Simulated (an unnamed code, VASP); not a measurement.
LiZnF3 in VASP and in the unnamed code

```xyz
5
Lattice="3.6359 0.0000 0.0000 0.0000 3.6359 0.0000 0.0000 0.0000 3.6359" Properties=species:S:1:pos:R:3 pbc="T T T"
Li    1.8179    1.8179    1.8179
Zn    0.0000    0.0000    0.0000
F     0.0000    1.8179    1.8179
F     1.8179    1.8179    0.0000
F     1.8179    0.0000    1.8179
```

The cell comes from a database or a generator and needn't be the stable form of this composition.

Alike in both runs: functional PBE; k mesh 8 × 8 × 8; occupations gaussian, width 0.02 eV; no spin polarisation.

The unnamed code relaxed the structure, and its values are those at the end. VASP's run is a single point on that final structure, the one shown.

```csv
,VASP,unnamed code
version,VASP 6.6.1,unnamed code
potentials or method,"VASP PAW PBE potentials, release 64 (Li_sv, Zn, F)","scalar-relativistic, plane waves, PAW"
plane-wave cutoff (eV),520,420
valence electrons in the cell,36,36
```

|  | VASP | unnamed code | unnamed code less VASP |
| --- | --- | --- | --- |
| gap on the k mesh at the Fermi level (eV) | 0.91 | 0.93 | +0.022 |
| least direct gap on the mesh (eV) | 1.22 | 1.24 | +0.023 |

 Expect the measured gap to be larger: semilocal functionals such as PBE lack the derivative discontinuity. A k mesh can miss the band edges.
